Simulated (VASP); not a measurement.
```
AuCu
1.0
    2.82164     0.00000     0.00000
    0.00000     2.81290     0.00000
    0.00000     0.00000     3.67289
Cu Au
1 1
Direct
  0.00000   0.00000   0.00000
  0.51767   0.50000   0.50000
```

The base run (VASP): PBE GGA, plane waves, VASP's PBE PAW potentials (set 64). Numerical set-up: 400 eV cut-off, 12×12×9 Γ-centred mesh, first-order Methfessel-Paxton smearing of 0.10 eV, potentials Cu Au.

Two symmetry settings, ISYM and SYMPREC, are varied one at a time; ΔE counts from the base run. The base run took about 20 core-seconds. Times come from single runs on busy shared machines, so they are rough: good to a factor of about 2.

Pressures at a finite cut-off, here 400 eV, hold a Pulay part, which wasn't tested here.

```csv
setting,cost over the base run,electronic steps,ΔE (meV/atom),pressure (GPa)
base run,reference,13,0.0,4.27
ISYM = 1,within a factor of 2,13,0.0,4.27
SYMPREC = 1E-3,within a factor of 2,13,0.0,4.27
ISYM = 0,about 3 times,13,0.0,4.27
ISYM = -1,about 7 times,13,0.0,4.27
```

Left out are runs that failed, have no time on record or changed the cell.

The compound is CuAu in the L1_0 structure. The cell was not relaxed at this level, it is distorted from the ideal structure.
